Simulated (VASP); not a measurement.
A convergence study with VASP on GeO₂ (rutile): a few settings are varied, all else stays as given below, so the limit is that of these other settings.

```
CELL_PARAMETERS angstrom
      4.40000     0.00000     0.00000
      0.00000     4.40000     0.00000
      0.00000     0.00000     2.86000
ATOMIC_POSITIONS crystal
  Ge 0.00000 0.00000 0.00000
  Ge 0.50000 0.50000 0.50000
  O  0.30600 0.30600 0.00000
  O  0.80600 0.19400 0.50000
  O  0.19400 0.80600 0.50000
  O  0.69400 0.69400 0.00000
```

Calculation: PBE GGA, VASP's PBE PAW potentials (set 64) (plane waves; VASP). The last row used: 700 eV cut-off, 10×10×15 Γ-centred mesh, second-order Methfessel-Paxton smearing of 0.40 eV, potentials Ge_d O.

| setting | E (eV/atom) | pressure (GPa) | largest force (eV/Å) | irreducible k-points |
|---|---|---|---|---|
| ISMEAR = -1, SIGMA = 0.01, 3×3×4 mesh | -6.3927 | 13.08 | 0.142 | 9 |
| ISMEAR = -1, SIGMA = 0.2, 3×3×4 mesh | -6.3926 | 13.11 | 0.143 | 9 |
| ISMEAR = 0, SIGMA = 0.01, 3×3×4 mesh | -6.3927 | 13.08 | 0.142 | 9 |
| ISMEAR = 0, SIGMA = 0.2, 3×3×4 mesh | -6.3927 | 13.08 | 0.142 | 9 |
| ISMEAR = 1, SIGMA = 0.01, 3×3×4 mesh | -6.3927 | 13.08 | 0.142 | 9 |
| ISMEAR = 1, SIGMA = 0.2, 3×3×4 mesh | -6.3927 | 13.08 | 0.142 | 9 |
| ISMEAR = 2, SIGMA = 0.01, 3×3×4 mesh | -6.3927 | 13.08 | 0.142 | 9 |
| ISMEAR = 2, SIGMA = 0.2, 3×3×4 mesh | -6.3927 | 13.08 | 0.142 | 9 |
| ISMEAR = -1, SIGMA = 0.05, 6×6×9 mesh | -6.3960 | 13.18 | 0.140 | 50 |
| ISMEAR = -1, SIGMA = 0.2, 6×6×9 mesh | -6.3960 | ? | 0.140 | 50 |
| ISMEAR = 0, SIGMA = 0.05, 6×6×9 mesh | -6.3960 | 13.18 | 0.140 | 50 |
| ISMEAR = 0, SIGMA = 0.2, 6×6×9 mesh | -6.3960 | 13.18 | 0.140 | 50 |
| ISMEAR = 1, SIGMA = 0.05, 6×6×9 mesh | -6.3960 | 13.18 | 0.140 | 50 |
| ISMEAR = 1, SIGMA = 0.2, 6×6×9 mesh | -6.3960 | ? | 0.140 | 50 |
| ISMEAR = 2, SIGMA = 0.05, 6×6×9 mesh | -6.3960 | 13.18 | 0.140 | 50 |
| ISMEAR = 2, SIGMA = 0.2, 6×6×9 mesh | -6.3960 | 13.18 | 0.140 | 50 |
| ISMEAR = -1, SIGMA = 0.05, 10×10×15 mesh | -6.3960 | 13.18 | 0.140 | 168 |
| ISMEAR = -1, SIGMA = 0.4, 10×10×15 mesh | -6.3942 | 13.49 | 0.150 | 168 |
| ISMEAR = 0, SIGMA = 0.05, 10×10×15 mesh | -6.3960 | 13.18 | 0.140 | 168 |
| ISMEAR = 0, SIGMA = 0.4, 10×10×15 mesh | -6.3960 | 13.18 | 0.140 | 168 |
| ISMEAR = 1, SIGMA = 0.05, 10×10×15 mesh | -6.3960 | 13.18 | 0.140 | 168 |
| ISMEAR = 1, SIGMA = 0.4, 10×10×15 mesh | -6.3962 | 13.15 | 0.140 | 168 |
| ISMEAR = 2, SIGMA = 0.05, 10×10×15 mesh | -6.3960 | 13.18 | 0.140 | 168 |
| ISMEAR = 2, SIGMA = 0.4, 10×10×15 mesh | -6.3960 | 13.18 | 0.140 | 168 |

Question: Complete the blanks.

Answer: 
- ISMEAR = -1, SIGMA = 0.2, 6×6×9 mesh, pressure (GPa): 13.19
- ISMEAR = 1, SIGMA = 0.2, 6×6×9 mesh, pressure (GPa): 13.17

Left out are rungs that failed or repeat a setting and relaxations that didn't move; long series are thinned to 24 rows.

The compound is GeO2 in the rutile structure. The cell was not relaxed at this level, forces remain on its atoms.
